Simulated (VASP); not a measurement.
CuI (zinc blende): the cohesive energy from VASP (plane waves, PAW) at several levels of theory. Atoms are spin-polarised in a large box without symmetry, with the spin fixed by Hund's rule, and may not be in the lowest state of each functional; no zero-point energy is added. Spin-orbit coupling is left out, which shifts such energies by up to tenths of an eV for the heavy elements here.

```json
[
 {"level": "LDA", "cohesive energy (eV/atom)": "3.34", "error against measurement": "+25.1 %"},
 {"level": "PBE", "cohesive energy (eV/atom)": "2.57", "error against measurement": "-3.6 %"},
 {"level": "PBEsol", "cohesive energy (eV/atom)": "2.94", "error against measurement": "+10.0 %"},
 {"level": "RPBE", "cohesive energy (eV/atom)": "2.18", "error against measurement": "-18.4 %"},
 {"level": "r2SCAN", "cohesive energy (eV/atom)": "2.76", "error against measurement": "+3.4 %"}
]
```

Measured: 2.67 eV/atom at 0 K (as given by CRC Handbook of Chemistry and Physics, Standard Thermodynamic Properties of Chemical Substances; atomisation enthalpy at 298 K (2.653) less the gas atoms' H298-H0 (0.064), plus the solid's thermal (0.062) and zero-point (0.016) energy from a Debye model with theta = 164 K fitted to S(298) = 96.7 J/(mol K); atoms in their measured spin-orbit ground levels; the uncertainty is an estimate of this correction alone).

The cell of the LDA run:

CuI has the cubic space group F-43m (No. 216), the zinc blende structure, Pearson symbol cF8. Lattice parameters: a = b = c = 5.8669 Å, α = β = γ = 90.00°. Cu on 4a is surrounded by 4 I at 2.540 Å (tetrahedral). I on 4d has 4 Cu at 2.540 Å (tetrahedral). (Neighbours: up to the widest gap in distance over summed covalent radii, below 1.35, at either atom; cation-cation and far metal-metal contacts left out.)
(The calculation used a cell of 2 atoms; values per cell refer to that cell.)

Only levels that ran to the end are used. Left out are those held back, those with too coarse a band path, GW runs whose mesh misses a band edge, hybrids' fits of cells that aren't cubic and levels without matching references; a question may draw on a part of the rest.
